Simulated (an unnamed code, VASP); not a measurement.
## Sr3Bi in VASP and in the unnamed code

File INCAR:

```
  PREC = Accurate
  ENCUT = 600
  EDIFF = 1E-6
  ISMEAR = 0
  SIGMA = 0.1
  LREAL = F
  LASPH = T
  NELM = 100
  ALGO = Normal
  ISIF = 3
  LWAVE = F
  LCHARG = F
  GGA = PE
  IBRION = 2
  NSW = 90
  EDIFFG = -0.04
```

The input KPOINTS:

```
regular mesh
0
Gamma
  4 4 4
```

POSCAR

```
Sr3Bi
1.0
    0.0000000000      4.7016022400      4.7016022400
    4.7016022400      0.0000000000      4.7016022400
    4.7016022400      4.7016022400      0.0000000000
Sr Bi
3 1
Direct
    0.5000000000      0.5000000000      0.5000000000
    0.2500000000      0.2500000000      0.2500000000
    0.7500000000      0.7500000000      0.7500000000
    0.0000000000      0.0000000000      0.0000000000
```

Input for the unnamed code:

```yaml
crystal:
  lattice:
    - [0.0, 4.70160224, 4.70160224]
    - [4.70160224, 0.0, 4.70160224]
    - [4.70160224, 4.70160224, 0.0]
  atoms:
    - { symbol: Sr, position: [0.5, 0.5, 0.5] }
    - { symbol: Sr, position: [0.25, 0.25, 0.25] }
    - { symbol: Sr, position: [0.75, 0.75, 0.75] }
    - { symbol: Bi, position: [0.0, 0.0, 0.0] }
basis:
  ecutwfc: 420
kpoints:
  mp_grid: { grid: [4, 4, 4] }
hamiltonian:
  xc: pbe
scf:
  occupations: { method: gaussian, width: 0.1 }
  lower_state_search: "off"
output:
  forces: true
  stress: true
  eigenvalues: true
relax:
  adjacent_minimum: "off"
  f_tol: 0.04
  max_steps: 70
  cell: { stress_tol: 0.4 }
```

Alike in both runs: task relaxation of cell and atoms; functional PBE; k mesh 4 × 4 × 4; occupations gaussian, width 0.1 eV; no spin polarisation.

|  | VASP | unnamed code |
| --- | --- | --- |
| version | VASP 6.6.1 | unnamed code |
| potentials or method | VASP PAW PBE potentials, release 64 (Sr_sv, Bi_d) | scalar-relativistic, plane waves, PAW |
| plane-wave cutoff (eV) | 600 | 420 |
| valence electrons in the cell | 45 | 45 |

|  | VASP | unnamed code | unnamed code less VASP |
| --- | --- | --- | --- |
| gap on the k mesh at the Fermi level, each at its own relaxed structure (eV) | none | none | - |
| relaxed volume (Å³/atom) | 42.00 | 41.39 | -0.612 |
| relaxed cell length with the largest relative difference (Å) | 6.194 | 6.163 | -0.0303 |
| energy change over the relaxation (meV/atom) | -83 | -84 | -0.4 |

A gap of «none» marks a metal or a gap that the smearing closes.

Caveats: the volume moved by over 15 % (VASP); spin-orbit coupling is left out, which moves the levels of the heavy elements.

How long it took:

- unnamed code: 12 s of wall time on 1 thread of an Arm Neoverse V2, started by `dft run input.yaml --threads 1 --pin off --max-ram 2048MiB --backend cpu --events-out ev --progress --plain --runs-dir out`.

Each run was timed once on a host shared with other jobs, which can slow it. The unnamed code's time covers its whole relaxation, of 4 steps. The unnamed code was a development build. These times show the scale of the cost.
